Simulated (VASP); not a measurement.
Output of a VASP run:

File OSZICAR:
```
       N       E                     dE             d eps       ncg     rms          rms(c)
DAV:   1     0.101375685843E+03    0.10138E+03   -0.67523E+03  1330   0.135E+03
DAV:   2    -0.560595514235E+01   -0.10698E+03   -0.10153E+03  1893   0.347E+02
DAV:   3    -0.155620112923E+02   -0.99561E+01   -0.94950E+01  2045   0.103E+02
DAV:   4    -0.157318533889E+02   -0.16984E+00   -0.16945E+00  2066   0.120E+01
DAV:   5    -0.157331586066E+02   -0.13052E-02   -0.13047E-02  1942   0.829E-01    0.175E+01
DAV:   6    -0.141311683573E+02    0.16020E+01   -0.11324E+01  2056   0.284E+01    0.174E+01
DAV:   7    -0.140374478596E+02    0.93720E-01   -0.51121E-01  2009   0.685E+00    0.104E+01
DAV:   8    -0.140359606432E+02    0.14872E-02   -0.84388E-02  1940   0.379E+00    0.465E-01
DAV:   9    -0.140356023342E+02    0.35831E-03   -0.22084E-03  1730   0.467E-01    0.160E-01
DAV:  10    -0.140356834316E+02   -0.81097E-04   -0.59531E-04  2015   0.312E-01    0.881E-02
DAV:  11    -0.140356795247E+02    0.39069E-05   -0.35734E-05  2089   0.718E-02    0.297E-02
DAV:  12    -0.140356810866E+02   -0.15619E-05   -0.23487E-06  1465   0.151E-02    0.189E-03
DAV:  13    -0.140356811442E+02   -0.57586E-07   -0.59072E-08  1246   0.275E-03
   1 F= -.14035681E+02 E0= -.14035681E+02  d E =-.201287E-15
```

**OUTCAR**
```
------------------------ aborting loop because EDIFF is reached ----------------------------------------
  FORCE on cell =-STRESS in cart. coord.  units (eV):
  Direction    XX          YY          ZZ          XY          YZ          ZX
  --------------------------------------------------------------------------------------
  Total       -1.3295348     -0.2900530     -0.2900530      0.0000000      0.0000000      0.0000000
  in kB      -70.4111021    -15.3609746    -15.3609746      0.0000000      0.0000000      0.0000000
  external PRESSURE =     -33.7110171 kB  Pullay stress =       0.0000000 kB
  volume of cell :       30.25
      direct lattice vectors                 reciprocal lattice vectors
     0.000000000  2.448878918  2.448878918    -0.198228214  0.204175060  0.204175060
     2.522345286  0.000000000  2.448878918     0.198228214 -0.204175060  0.204175060
     2.522345286  2.448878918  0.000000000     0.198228214  0.204175060 -0.204175060
  FREE ENERGIE OF THE ION-ELECTRON SYSTEM (eV)
  ---------------------------------------------------
  free  energy   TOTEN  =       -14.0356811442 eV

  energy  without entropy=      -14.0356811442  energy(sigma->0) =      -14.03568114
```
(Selected blocks of OUTCAR.)

### POSCAR
```
EuO
1
    0.0000000000     2.4488789181     2.4488789181
    2.5223452856     0.0000000000     2.4488789181
    2.5223452856     2.4488789181     0.0000000000
Eu O
1 1
Direct
  0.0000000000   0.0000000000   0.0000000000
  0.5000000000   0.5000000000   0.5000000000
```

Question: Write an INCAR and KPOINTS that could have produced this output.

Answer: One answer among several that fit: the input of the run itself, PBEsol GGA, plane waves, VASP's PBE PAW potentials (set 64).

### INCAR
```
SYSTEM = EuO
PREC = Accurate
ENCUT = 600
EDIFF = 1E-7
NELM = 100
ALGO = Normal
LREAL = .FALSE.
LASPH = .TRUE.
ISMEAR = 0
SIGMA = 0.05
GGA = PS
LMAXMIX = 6
LWAVE = .FALSE.
LCHARG = .FALSE.
ISIF = 2
```

File KPOINTS:
```
Automatic mesh
0
Gamma
8 8 8
0 0 0
```

POTCAR, in this order: Eu_2 O (PBE.64 set). Program: vasp_std.

The 4f electrons are frozen in the core of the lanthanide potential, so 4f levels, which can set the real gap, and their magnetism are missing.

The compound is EuO in the rock salt structure. This cell was strained or had an atom moved on purpose.
